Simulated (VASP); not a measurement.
# LaTl (Cmmm) in VASP: single point with PBEsol

Aim: the single point of LaTl with PBEsol.

Everything below comes from runs of VASP 6.6.1. Logs are shortened: lines on timing, memory, paths and dates and some standing lists are left out, and cuts for length are marked.

## 1. The cell of the first run

Symmetry: Cmmm, No. 65, orthorhombic system. The conventional cell has a = 4.643 Å, b = 5.225 Å, c = 3.920 Å, α = 90.00°, β = 90.00°, γ = 90.00°. La (site symmetry mmm) has 8 Tl at 3.04 to 3.27 Å and 6 La at 3.49 to 3.92 Å within 4.0 Å. Tl (site symmetry mmm) has 8 La at 3.04 to 3.27 Å and 6 Tl at 3.49 to 3.92 Å within 4.0 Å.

## 2. Single point, PBEsol

INCAR

```
SYSTEM = LaTl
ALGO = Normal ; EDIFF = 1E-6
ENCUT = 520 ; GGA = PS
ISIF = 2 ; ISMEAR = 0
LASPH = .TRUE. ; LCHARG = .FALSE.
LREAL = .FALSE. ; LWAVE = .FALSE.
NBANDS = 19 ; NELM = 100
PREC = Accurate ; SIGMA = 0.15
```

KPOINTS

```
k-points
0
G
  12 12 12
  0 0 0
```

POSCAR

```
LaTl
1.0
    3.4888186022     -0.2058010973      0.0000000000
   -0.2058010973      3.4888186022      0.0000000000
    0.0000000000      0.0000000000      3.9200209014
La Tl
1 1
Direct
    0.0000000000      0.0000000000      0.0000000000
    0.5000000000      0.5000000000      0.5000000000
```

Potentials or basis: VASP PAW PBE potentials, release 64 (La, Tl_d).

Command:

```console
> cat potpaw_PBE.64/La/POTCAR potpaw_PBE.64/Tl_d/POTCAR > POTCAR
> mpirun -np 1 vasp_std > vasp.out
```

OUTCAR:

```text
SYSTEM = LaTl
   EDIFF = 1E-6
   ENCUT = 520
   GGA = PS
   ISIF = 2
   ISMEAR = 0
   LASPH = .TRUE.
   LREAL = .FALSE.
   NELM = 100
   PREC = Accurate

 ion  position               nearest neighbor table
   1  0.000  0.000  0.000-   2 3.04   2 3.04   2 3.04   2 3.04   2 3.27   2 3.27   2 3.27   2 3.27

   2  0.500  0.500  0.500-   1 3.04   1 3.04   1 3.04   1 3.04   1 3.27   1 3.27   1 3.27   1 3.27

  LATTYP: Found a base centered orthorhombic cell.
 ALAT       =     4.6428878809
 B/A-ratio  =     1.1253731343
 C/A-ratio  =     0.8443066044

  Lattice vectors:

 A1 = (   3.4888186022,  -0.2058010973,   0.0000000000)
 A2 = (  -0.2058010973,   3.4888186022,   0.0000000000)
 A3 = (   0.0000000000,   0.0000000000,   3.9200209014)

Analysis of symmetry for initial positions (statically):
=====================================================================
 Subroutine PRICEL returns:
 Original cell was already a primitive cell.

 Routine SETGRP: Setting up the symmetry group for a
 base centered orthorhombic supercell.

 Subroutine GETGRP returns: Found  8 space group operations
 (whereof  8 operations were pure point group operations)
 out of a pool of  8 trial point group operations.

The static configuration has the point symmetry D_2h.

Analysis of symmetry for dynamics (positions and initial velocities):
=====================================================================
 Subroutine PRICEL returns:
 Original cell was already a primitive cell.

 Routine SETGRP: Setting up the symmetry group for a
 base centered orthorhombic supercell.

 Subroutine GETGRP returns: Found  8 space group operations
 (whereof  8 operations were pure point group operations)
 out of a pool of  8 trial point group operations.

The dynamic configuration has the point symmetry D_2h.

 Subroutine INISYM returns: Found  8 space group operations
 (whereof  8 operations are pure point group operations),
 and found     1 'primitive' translations

----------------------------------------------------------------------------------------

                                     Primitive cell

  volume of cell :      47.5479

  direct lattice vectors                    reciprocal lattice vectors
     3.488818602 -0.205801097  0.000000000     0.287630840  0.016966988  0.000000000
    -0.205801097  3.488818602  0.000000000     0.016966988  0.287630840  0.000000000
     0.000000000  0.000000000  3.920020901     0.000000000  0.000000000  0.255100681

  length of vectors
     3.494883307  3.494883307  3.920020901     0.288130836  0.288130836  0.255100681

  position of ions in fractional coordinates (direct lattice)
     0.000000000  0.000000000  0.000000000
     0.500000000  0.500000000  0.500000000

  ion indices of the primitive-cell ions
   primitive index   ion index
                 1           1
                 2           2

----------------------------------------------------------------------------------------

 KPOINTS: k-points

Automatic generation of k-mesh.
 Grid dimensions read from file:
 generate k-points for:   12   12   12

 Generating k-lattice:

  Cartesian coordinates                     Fractional coordinates (reciprocal lattice)
     0.023969237  0.001413916  0.000000000     0.083333333  0.000000000  0.000000000
     0.001413916  0.023969237  0.000000000     0.000000000  0.083333333  0.000000000
     0.000000000  0.000000000  0.021258390     0.000000000  0.000000000  0.083333333

  Length of vectors
     0.024010903  0.024010903  0.021258390

  Shift w.r.t. Gamma in fractional coordinates (k-lattice)
     0.000000000  0.000000000  0.000000000

 Subroutine IBZKPT returns following result:
 ===========================================

 Found    301 irreducible k-points:

 Following reciprocal coordinates:
            Coordinates               Weight
  0.000000  0.000000  0.000000      1.000000
  0.083333  0.000000  0.000000      4.000000
  0.166667  0.000000  0.000000      4.000000
  0.250000  0.000000  0.000000      4.000000
  0.333333  0.000000  0.000000      4.000000
  0.416667  0.000000  0.000000      4.000000
[... 16 lines left out ...]
  0.500000  0.166667  0.000000      4.000000
 -0.416667  0.166667  0.000000      4.000000
 [... further k-points ...]
   k-points           NKPTS =    301   k-points in BZ     NKDIM =    301   number of bands    NBANDS=     19
   number of dos      NEDOS =    301   number of ions     NIONS =      2
   total plane-waves  NPLWV =  23520
   dimension x,y,z NGX =    28 NGY =   28 NGZ =   30
   dimension x,y,z NGXF=    56 NGYF=   56 NGZF=   60
   ions per type =               1   1
   NGX,Y,Z   is equivalent  to a cutoff of  13.32, 13.32, 12.72 a.u.
   NGXF,Y,Z  is equivalent  to a cutoff of  26.64, 26.64, 25.45 a.u.
 SYSTEM =  LaTl
   PREC   = accura    normal or accurate (medium, high low for compatibility)
   ISTART =      0    job   : 0-new  1-cont  2-samecut
   ICHARG =      2    charge: 1-file 2-atom 10-const
   ISPIN  =      1    spin polarized calculation?
   LNONCOLLINEAR =      F non collinear calculations
   LSORBIT =      F    spin-orbit coupling
   LASPH  =      T    aspherical Exc in radial PAW
   ENCUT  =  520.0 eV  38.22 Ry    6.18 a.u.   6.50  6.50  7.29*2*pi/ulx,y,z
   NELM   =    100;   NELMIN=  2; NELMDL= -5     # of ELM steps
   EDIFF  = 0.1E-05   stopping-criterion for ELM
   LREAL  =      F    real-space projection
   EDIFFG = 0.1E-04   stopping-criterion for IOM
   NSW    =      0    number of steps for IOM
   IBRION =     -1    ionic relax: 0-MD 1-quasi-New 2-CG
   NFREE  =      0    steps in history (QN), initial steepest desc. (CG)
   ISIF   =      2    stress and relaxation
   ISYM   =      2    0-nonsym 1-usesym 2-fastsym
   POTIM  = 0.5000    time-step for ionic-motion
   TEBEG  =    0.0;   TEEND  =   0.0 temperature during run
   PSTRESS=    0.0 pullay stress
   NELECT =      24.0000    total number of electrons
   NUPDOWN=      -1.0000    fix difference up-down
   EMIN   =  10.00;   EMAX   =-10.00  energy-range for DOS
   EFERMI =   0.00;   METHOD = LEGACY
   ISMEAR =     0;   SIGMA  =   0.15  broadening in eV -4-tet -1-fermi 0-gaus
   EFERMI_NEDOS =   21; number of points for ismear=-14 and -15
   IALGO  =     38    algorithm
   IMIX   =      4    mixing-type and parameters
     AMIX     =   0.40;   BMIX     =  1.00
     AMIX_MAG =   1.60;   BMIX_MAG =  1.00
  volume/ion in A,a.u.               =      23.77       160.43
  Fermi-wavevector in a.u.,A,eV,Ry     =   1.303471  2.463204 23.116807  1.699037
  Thomas-Fermi vector in A             =   2.434471
   LORBIT       =      0    0 simple, 1 ext, 2 COOP (PROOUT), +10 PAW based schemes
   GGA     = PS    functional components
   LHFCALC =     F    Hartree Fock is set to
   AEXX    =    0.0000 exact exchange contribution
   IVDW    =     0    specifies the selected vdW correction
   LEPSILON=     F    determine dielectric tensor
   LRPA    =     F    only Hartree local field effects (RPA)
 non-spin polarized calculation
 Gauss-broadening in eV      SIGMA  =   0.15
  energy-cutoff  :      520.00
  volume of cell :       47.55
 maximum number of plane-waves:      1300
 NGX is ok and might be reduce to    28
   NGX = 13   NGY = 13   NGZ = 15

 number of electron      23.9999998 magnetization

 Free energy of the ion-electron system (eV)
  ---------------------------------------------------
  ext. energy  EPLUGINS =         0.00000000
  ---------------------------------------------------
  free energy    TOTEN  =        -8.14365087 eV

  energy without entropy =       -8.12244225  energy(sigma->0) =       -8.13304656

 E-fermi :  10.8021     XC(G=0): -11.5234

 val. band max:       10.8017818666   @ k =   0.2500   0.0000   0.2500
 cond. band min:      10.8063383794   @ k =   0.5000   0.1667   0.0000
 fundamental gap:      0.0045565128
 Fermi energy:        10.8020815828

 k-point     1 :       0.0000    0.0000    0.0000
  band No.  band energies     occupation
      1     -21.5967      2.00000
      2      -5.2733      2.00000
      3      -4.8895      2.00000
      4      -4.6412      2.00000
      5      -1.2229      2.00000
      6      -1.1633      2.00000
[... 11 lines left out ...]
     18      13.4987      0.00000
     19      13.5874      0.00000

 k-point     2 :       0.0833    0.0000    0.0000
  band No.  band energies     occupation
      1     -21.5856      2.00000
      2      -5.2735      2.00000
      3      -4.9806      2.00000
      4      -4.6923      2.00000
      5      -1.1972      2.00000
      6      -1.1373      2.00000
[... 11 lines left out ...]
     18      13.4821      0.00000
     19      13.5879      0.00000

 k-point     3 :       0.1667    0.0000    0.0000
  band No.  band energies     occupation
      1     -21.5551      2.00000
      2      -5.3005      2.00000
      3      -5.2741      2.00000
      4      -4.7318      2.00000
      5      -1.1652      2.00000
      6      -1.0335      2.00000
[... 11 lines left out ...]
     18      13.4469      0.00000
     19      13.5902      0.00000

 k-point     4 :       0.2500    0.0000    0.0000
  band No.  band energies     occupation
      1     -21.5129      2.00000
      2      -5.7304      2.00000
      3      -5.2751      2.00000
      4      -4.7409      2.00000
      5      -1.1371      2.00000
      6      -0.8921      2.00000
[... 11 lines left out ...]
     18      13.4569      0.00000
     19      13.5962      0.00000

 k-point     5 :       0.3333    0.0000    0.0000
  band No.  band energies     occupation
      1     -21.4700      2.00000
      2      -6.1247      2.00000
      3      -5.2764      2.00000
      4      -4.7420      2.00000
      5      -1.1110      2.00000
      6      -0.8054      2.00000
[... 11 lines left out ...]
     18      13.5140      0.00000
     19      13.6058      0.00000

 k-point     6 :       0.4167    0.0000    0.0000
  band No.  band energies     occupation
      1     -21.4381      2.00000
      2      -6.3937      2.00000
      3      -5.2776      2.00000
      4      -4.7416      2.00000
      5      -1.0923      2.00000
      6      -0.7933      2.00000
[... 11 lines left out ...]
     18      13.5609      0.00000
     19      13.6151      0.00000

 k-point     7 :       0.5000    0.0000    0.0000
  band No.  band energies     occupation
      1     -21.4263      2.00000
      2      -6.4885      2.00000
      3      -5.2780      2.00000
      4      -4.7413      2.00000
      5      -1.0855      2.00000
      6      -0.7914      2.00000
[... 11 lines left out ...]
     18      13.5780      0.00000
     19      13.6185      0.00000

 k-point     8 :       0.0833    0.0833    0.0000
  band No.  band energies     occupation
      1     -21.5735      2.00000
      2      -5.2850      2.00000
      3      -5.0816      2.00000
      4      -4.7633      2.00000
      5      -1.1546      2.00000
      6      -1.1163      2.00000
[... 256 lines left out ...]
 k-point    20 :       0.2500    0.1667    0.0000
  band No.  band energies     occupation
      1     -21.4700      2.00000
      2      -5.7661      2.00000
      3      -5.2760      2.00000
      4      -5.1632      2.00000
      5      -1.0026      2.00000
      6      -0.8678      2.00000
[... 11 lines left out ...]
     18      13.3716      0.00000
     19      13.6264      0.00000

 k-point    21 :       0.3333    0.1667    0.0000
  band No.  band energies     occupation
      1     -21.4292      2.00000
      2      -6.0914      2.00000
      3      -5.2496      2.00000
      4      -5.1563      2.00000
      5      -0.9999      2.00000
      6      -0.8464      2.00000
[... 11 lines left out ...]
     18      13.4323      0.00000
     19      13.6255      0.00000

 k-point    22 :       0.4167    0.1667    0.0000
  band No.  band energies     occupation
      1     -21.4001      2.00000
      2      -6.3144      2.00000
      3      -5.2184      2.00000
      4      -5.1223      2.00000
      5      -1.0026      2.00000
      6      -0.8522      2.00000
[... 11 lines left out ...]
     18      13.5018      0.00000
     19      13.6184      0.00000

 k-point    23 :       0.5000    0.1667    0.0000
  band No.  band energies     occupation
      1     -21.3910      2.00000
      2      -6.3758      2.00000
      3      -5.1902      2.00000
      4      -5.0894      2.00000
      5      -1.0097      2.00000
      6      -0.8650      2.00000
[... 11 lines left out ...]
     18      13.5981      0.00000
     19      13.6467      0.00000

 k-point    24 :      -0.4167    0.1667    0.0000
  band No.  band energies     occupation
      1     -21.4045      2.00000
      2      -6.2584      2.00000
      3      -5.1724      2.00000
      4      -5.0734      2.00000
      5      -1.0211      2.00000
      6      -0.9191      2.00000
[... 11 lines left out ...]
     18      13.5621      0.00000
     19      13.7443      0.00000

 [... further k-points ...]
[... 5 lines left out ...]
  --------------------------------------------------------------------------------------
  -------------------------------------------------------------------------------------
  Total        5.7556095      5.7556095      7.0845284      2.3181237      0.0000000      0.0000000
  in kB      193.9414259    193.9414259    238.7207679     78.1116584      0.0000000      0.0000000
  external PRESSURE =     208.8678732 kB  Pullay stress =       0.0000000 kB

 VOLUME and BASIS-vectors are now :
 -----------------------------------------------------------------------------
  energy-cutoff  :      520.00
  volume of cell :       47.55
      direct lattice vectors                 reciprocal lattice vectors
     3.488818602 -0.205801097  0.000000000     0.287630840  0.016966988  0.000000000
    -0.205801097  3.488818602  0.000000000     0.016966988  0.287630840  0.000000000
     0.000000000  0.000000000  3.920020901     0.000000000  0.000000000  0.255100681

 POSITION                                       TOTAL-FORCE (eV/Angst)
 -----------------------------------------------------------------------------------
      0.00000      0.00000      0.00000         0.000000      0.000000      0.000000
      1.64151      1.64151      1.96001        -0.000000      0.000000      0.000000
 -----------------------------------------------------------------------------------
    total drift:                                0.000000      0.000000      0.000000

  FREE ENERGIE OF THE ION-ELECTRON SYSTEM (eV)
  ---------------------------------------------------
  free  energy   TOTEN  =        -8.1436508675 eV

  energy  without entropy=       -8.1224422512  energy(sigma->0) =       -8.13304656
```

It took 3.1 min on 1 thread of Intel Xeon Platinum 8488C (Sapphire Rapids), shared host; peak memory 0.43 GiB.

What came out:

| Property | Result |
| --- | --- |
| Free energy | -8.1437 eV |
| Pressure | 20.9 GPa |
| Band gap on the k mesh | zero (band 12 reaches 11.56 eV, above the bottom of band 13 at 7.90 eV) |

Caveat: the PAW data sets were made with another functional, which shifts forces and pressure a little; spin-orbit coupling is left out, which moves the levels of the heavy elements.
